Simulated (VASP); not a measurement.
Level of theory: PBE GGA, VASP's PBE PAW potentials (set 64) (plane waves; VASP 6.6.1).

VASP ran on this input.

**POSCAR**
```
CdSe
1.0
  1.8594010295  -3.2205490170   0.0000000000
  1.8594010295   3.2205490170   0.0000000000
  0.0000000000   0.0000000000   7.1110950805
Cd Se
2 2
Cartesian
  1.8594010295  -1.0735184860   3.7024729932
  1.8594010295   1.0735184860   0.1469254530
  1.8594010295  -1.0735184860   6.0823938376
  1.8594010295   1.0735184860   2.5268462973
```

File KPOINTS:
```
Automatic mesh
0
Gamma
7 7 3
0 0 0
```

INCAR:
```
# general
SYSTEM =CdSe
PREC   =Accurate
ENCUT  =500   # plane-wave cut-off (eV)
LREAL  =F   # projection in real space or not
LASPH  =T   # aspherical one-centre terms

# electronic loop
EDIFF  =1E-6
NELM   =100   # most electronic steps
ALGO   =Normal
LMAXMIX=4

# smearing
ISMEAR =0   # Gaussian
SIGMA  =0.05   # width (eV)

# functional
GGA    =PE   # PBE

# ions
IBRION =2   # conjugate gradients
NSW    =40   # most ionic steps
ISIF   =3   # ions, shape and volume
EDIFFG =-0.02   # ionic stop
PSTRESS=450   # kbar

# output
LWAVE  =F
LCHARG =F
```

POTCAR, in this order: Cd Se (PBE.64 set). Program: vasp_std.

Output

### OUTCAR
```
 ion  position               nearest neighbor table
   1  0.667  0.333  0.521-   3 2.38   4 2.45   4 2.45   4 2.45
   2  0.333  0.667  0.021-   4 2.38   3 2.45   3 2.45   3 2.45
   3  0.667  0.333  0.855-   1 2.38   2 2.45   2 2.45   2 2.45
   4  0.333  0.667  0.355-   2 2.38   1 2.45   1 2.45   1 2.45
  LATTYP: Found a hexagonal cell.
 ALAT       =     3.7187777776
 C/A-ratio  =     1.9122129650
 Subroutine PRICEL returns:
 Original cell was already a primitive cell.
 Subroutine GETGRP returns: Found 12 space group operations
The static configuration has the point symmetry C_3v.
 The point group associated with its full space group is C_6v.
The dynamic configuration has the point symmetry C_3v.
 Subroutine INISYM returns: Found 12 space group operations
 Subroutine IBZKPT returns following result:
 Found     16 irreducible k-points:

 Following reciprocal coordinates:
            Coordinates               Weight
  0.000000  0.000000  0.000000      1.000000
  0.142857  0.000000  0.000000      6.000000
  0.285714  0.000000  0.000000      6.000000
  0.428571  0.000000  0.000000      6.000000
  0.142857  0.142857  0.000000      6.000000
  0.285714  0.142857  0.000000     12.000000
  0.428571  0.142857  0.000000      6.000000
  0.285714  0.285714  0.000000      6.000000
  0.000000  0.000000  0.333333      2.000000
  0.142857  0.000000  0.333333     12.000000
  0.285714  0.000000  0.333333     12.000000
  0.428571  0.000000  0.333333     12.000000
  0.142857  0.142857  0.333333     12.000000
  0.285714  0.142857  0.333333     24.000000
  0.428571  0.142857  0.333333     12.000000
  0.285714  0.285714  0.333333     12.000000
   k-points           NKPTS =     16   k-points in BZ     NKDIM =     16   number of bands    NBANDS=     22
   number of dos      NEDOS =    301   number of ions     NIONS =      4
   total plane-waves  NPLWV =  42336
   dimension x,y,z NGX =    28 NGY =   28 NGZ =   54
...
```

File OSZICAR:
```
...
       N       E                     dE             d eps       ncg     rms          rms(c)
DAV:   1    -0.343054378586E+02   -0.25855E+02   -0.61070E+02   794   0.280E+02    0.589E+01
DAV:   2    -0.119228244300E+01    0.33113E+02   -0.13003E+02   734   0.158E+02    0.121E+01
DAV:   3     0.784224771528E-01    0.12707E+01   -0.71663E+00   836   0.259E+01    0.629E+00
DAV:   4     0.576526868376E+00    0.49810E+00   -0.87684E-01   704   0.420E+00    0.422E+00
DAV:   5     0.627526025681E+00    0.50999E-01   -0.79368E-02   838   0.271E+00    0.209E+00
DAV:   6     0.628519811200E+00    0.99379E-03   -0.36962E-02   770   0.143E+00    0.323E-01
DAV:   7     0.628239987100E+00   -0.27982E-03   -0.16736E-03   830   0.501E-01    0.222E-01
DAV:   8     0.628158485893E+00   -0.81501E-04   -0.63638E-04   770   0.129E-01    0.538E-02
DAV:   9     0.628172756944E+00    0.14271E-04   -0.46326E-05   770   0.489E-02    0.102E-02
DAV:  10     0.628172332027E+00   -0.42492E-06   -0.29850E-06   818   0.101E-02
   2 F= 0.18263352E+02 E0= 0.18263352E+02  d E =0.279342E+01
       N       E                     dE             d eps       ncg     rms          rms(c)
DAV:   1    -0.224011935938E+02   -0.23029E+02   -0.36449E+02   734   0.257E+02    0.481E+01
DAV:   2    -0.953072331445E+01    0.12870E+02   -0.35280E+01   734   0.924E+01    0.247E+01
DAV:   3    -0.800218950463E+01    0.15285E+01   -0.23354E+00   842   0.184E+01    0.222E+01
DAV:   4    -0.714055362996E+01    0.86164E+00   -0.12344E+00   722   0.991E+00    0.693E+00
DAV:   5    -0.710474649475E+01    0.35807E-01   -0.10800E-01   812   0.280E+00    0.199E+00
DAV:   6    -0.710452449146E+01    0.22200E-03   -0.12500E-02   728   0.788E-01    0.737E-01
DAV:   7    -0.710471072419E+01   -0.18623E-03   -0.15297E-03   848   0.407E-01    0.145E-01
DAV:   8    -0.710477714452E+01   -0.66420E-04   -0.40247E-04   770   0.196E-01    0.325E-02
DAV:   9    -0.710477524332E+01    0.19012E-05   -0.15136E-05   842   0.293E-02    0.122E-02
DAV:  10    -0.710477594633E+01   -0.70302E-06   -0.13197E-06   536   0.945E-03
   3 F= 0.15149658E+02 E0= 0.15149658E+02  d E =-.320277E+00
       N       E                     dE             d eps       ncg     rms          rms(c)
DAV:   1    -0.699730358041E+01    0.10747E+00   -0.19969E-01   770   0.552E+00    0.682E-01
DAV:   2    -0.698874481297E+01    0.85588E-02   -0.22872E-02   788   0.236E+00    0.310E-01
DAV:   3    -0.698794002781E+01    0.80479E-03   -0.21723E-03   818   0.475E-01    0.270E-01
DAV:   4    -0.698780464016E+01    0.13539E-03   -0.42310E-04   716   0.180E-01    0.357E-02
DAV:   5    -0.698777824192E+01    0.26398E-04   -0.15802E-04   824   0.192E-01    0.232E-02
DAV:   6    -0.698778071258E+01   -0.24707E-05   -0.22048E-05   746   0.357E-02    0.483E-03
DAV:   7    -0.698778046675E+01    0.24584E-06   -0.13991E-06   456   0.109E-02
   4 F= 0.15147304E+02 E0= 0.15147304E+02  d E =-.322632E+00
       N       E                     dE             d eps       ncg     rms          rms(c)
DAV:   1    -0.695391670461E+01    0.33864E-01   -0.17056E-02   764   0.162E+00    0.199E-01
DAV:   2    -0.695318582895E+01    0.73088E-03   -0.19383E-03   788   0.688E-01    0.925E-02
DAV:   3    -0.695311925570E+01    0.66573E-04   -0.18167E-04   806   0.138E-01    0.805E-02
DAV:   4    -0.695311260421E+01    0.66515E-05   -0.36202E-05   722   0.511E-02    0.105E-02
DAV:   5    -0.695311072640E+01    0.18778E-05   -0.13464E-05   782   0.560E-02    0.658E-03
DAV:   6    -0.695311119466E+01   -0.46827E-06   -0.17882E-06   382   0.105E-02
   5 F= 0.15147201E+02 E0= 0.15147201E+02  d E =-.322734E+00
       N       E                     dE             d eps       ncg     rms          rms(c)
DAV:   1    -0.695730826085E+01   -0.41975E-02   -0.46366E+00   704   0.157E+01    0.144E+00
DAV:   2    -0.691147328472E+01    0.45835E-01   -0.89437E-02   854   0.322E+00    0.684E-01
DAV:   3    -0.689727615018E+01    0.14197E-01   -0.30390E-02   734   0.137E+00    0.334E-01
DAV:   4    -0.689624377313E+01    0.10324E-02   -0.42250E-03   836   0.609E-01    0.126E-01
DAV:   5    -0.689614198605E+01    0.10179E-03   -0.34309E-04   782   0.233E-01    0.664E-02
DAV:   6    -0.689613993142E+01    0.20546E-05   -0.81002E-05   806   0.899E-02    0.168E-02
DAV:   7    -0.689614060293E+01   -0.67151E-06   -0.55150E-06   776   0.188E-02
   6 F= 0.15116224E+02 E0= 0.15116224E+02  d E =-.309772E-01
       N       E                     dE             d eps       ncg     rms          rms(c)
DAV:   1    -0.723384721120E+01   -0.33771E+00   -0.41800E+01   710   0.469E+01    0.424E+00
DAV:   2    -0.681588715950E+01    0.41796E+00   -0.84184E-01   854   0.913E+00    0.203E+00
DAV:   3    -0.669088944088E+01    0.12500E+00   -0.28358E-01   746   0.423E+00    0.958E-01
DAV:   4    -0.668364834820E+01    0.72411E-02   -0.36312E-02   824   0.183E+00    0.386E-01
DAV:   5    -0.668272865282E+01    0.91970E-03   -0.28487E-03   776   0.638E-01    0.205E-01
DAV:   6    -0.668268518309E+01    0.43470E-04   -0.72826E-04   776   0.257E-01    0.481E-02
DAV:   7    -0.668268931340E+01   -0.41303E-05   -0.52492E-05   782   0.548E-02    0.205E-02
DAV:   8    -0.668268854326E+01    0.77014E-06   -0.48430E-06   782   0.160E-02
   7 F= 0.15038080E+02 E0= 0.15038272E+02  d E =-.109120E+00
       N       E                     dE             d eps       ncg     rms          rms(c)
DAV:   1    -0.822486875918E+01   -0.15422E+01   -0.16867E+02   740   0.937E+01    0.846E+00
DAV:   2    -0.653429184035E+01    0.16906E+01   -0.38553E+00   848   0.175E+01    0.403E+00
DAV:   3    -0.606646371198E+01    0.46783E+00   -0.10863E+00   806   0.828E+00    0.186E+00
DAV:   4    -0.604117935622E+01    0.25284E-01   -0.13271E-01   788   0.356E+00    0.795E-01
DAV:   5    -0.603762968266E+01    0.35497E-02   -0.95936E-03   848   0.107E+00    0.413E-01
DAV:   6    -0.603754617911E+01    0.83504E-04   -0.21187E-03   788   0.410E-01    0.926E-02
DAV:   7    -0.603755326888E+01   -0.70898E-05   -0.13662E-04   794   0.877E-02    0.337E-02
DAV:   8    -0.603755258955E+01    0.67933E-06   -0.76366E-06   830   0.152E-02
   8 F= 0.14982344E+02 E0= 0.14982708E+02  d E =-.164857E+00
       N       E                     dE             d eps       ncg     rms          rms(c)
DAV:   1    -0.574104082534E+01    0.29651E+00   -0.20672E+01   704   0.337E+01    0.299E+00
DAV:   2    -0.562011297686E+01    0.12093E+00   -0.55202E-01   848   0.867E+00    0.975E-01
DAV:   3    -0.560724767579E+01    0.12865E-01   -0.43150E-02   806   0.201E+00    0.852E-01
DAV:   4    -0.560483600608E+01    0.24117E-02   -0.67533E-03   812   0.752E-01    0.179E-01
DAV:   5    -0.560455363903E+01    0.28237E-03   -0.12052E-03   812   0.511E-01    0.719E-02
DAV:   6    -0.560456761010E+01   -0.13971E-04   -0.23009E-04   830   0.115E-01    0.280E-02
DAV:   7    -0.560456782635E+01   -0.21625E-06   -0.31964E-05   782   0.742E-02    0.130E-02
DAV:   8    -0.560456747703E+01    0.34932E-06   -0.23785E-06   596   0.122E-02
   9 F= 0.15000633E+02 E0= 0.15001439E+02  d E =0.182889E-01
       N       E                     dE             d eps       ncg     rms          rms(c)
DAV:   1    -0.594996108477E+01   -0.34539E+00   -0.86116E+00   716   0.227E+01    0.202E+00
DAV:   2    -0.590173938440E+01    0.48222E-01   -0.21483E-01   836   0.587E+00    0.701E-01
DAV:   3    -0.589595904275E+01    0.57803E-02   -0.15599E-02   818   0.124E+00    0.612E-01
DAV:   4    -0.589446424162E+01    0.14948E-02   -0.32162E-03   782   0.437E-01    0.105E-01
DAV:   5    -0.589435649295E+01    0.10775E-03   -0.54057E-04   830   0.335E-01    0.477E-02
DAV:   6    -0.589435843120E+01   -0.19382E-05   -0.10441E-04   788   0.695E-02    0.175E-02
DAV:   7    -0.589435635388E+01    0.20773E-05   -0.10330E-05   794   0.399E-02    0.784E-03
DAV:   8    -0.589435671239E+01   -0.35852E-06   -0.91525E-07   394   0.674E-03
  10 F= 0.14974297E+02 E0= 0.14974719E+02  d E =-.804639E-02
```

### OUTCAR
```
------------------------ aborting loop because EDIFF is reached ----------------------------------------
  FORCE on cell =-STRESS in cart. coord.  units (eV):
  Direction    XX          YY          ZZ          XY          YZ          ZX
  --------------------------------------------------------------------------------------
  Total       20.8217225     20.8189083     20.9288355     -0.0000000      0.0000000      0.0000000
  in kB      448.9879914    448.9273071    451.2977164     -0.0000000      0.0000000      0.0000000
  external PRESSURE =      -0.2623284 kB  Pullay stress =     450.0000000 kB
  volume of cell :       74.30
      direct lattice vectors                 reciprocal lattice vectors
     1.670577888 -2.893330232 -0.000000000     0.299297628 -0.172811245 -0.000000000
     1.670577888  2.893330232  0.000000000     0.299297628  0.172811245 -0.000000000
     0.000000000  0.000000000  7.685954005     0.000000000 -0.000000000  0.130107466
  FREE ENERGIE OF THE ION-ELECTRON SYSTEM (eV)
  ---------------------------------------------------
  free  energy   TOTEN  =        -5.8943567124 eV

  energy  without entropy=       -5.8935134324  energy(sigma->0) =       -5.89393507
  enthalpy is  TOTEN    =        14.9742974428 eV   P V=       20.8686541552

 reached required accuracy - stopping structural energy minimisation
```
(Selected blocks of OUTCAR.)

CONTCAR:
```
CdSe
   1.00000000000000
     1.6705778877968867   -2.8933302317015470   -0.0000000000000000
     1.6705778877968867    2.8933302317015470    0.0000000000000000
     0.0000000000000000    0.0000000000000000    7.6859540047970443
  Cd              Se
     2     2
Direct
     0.6666669999999968    0.3333330000000032    0.5366261844003933
     0.3333330000000032    0.6666669999999968    0.0366261844003933
     0.6666669999999968    0.3333330000000032    0.8393738155996043
     0.3333330000000032    0.6666669999999968    0.3393738155996043
```

Energy and stress use the plane-wave basis of the starting cell.

The compound is CdSe in the wurtzite structure. This run relaxes it under an external pressure of 45 GPa, where this structure is hypothetical: real CdSe leaves wurtzite for rock salt at a far lower pressure. Symmetry was kept, so distortions that lower it aren't found. The k-mesh is coarse (spacing up to 0.31 per Å, 2π included), so the numbers may not be converged in it.
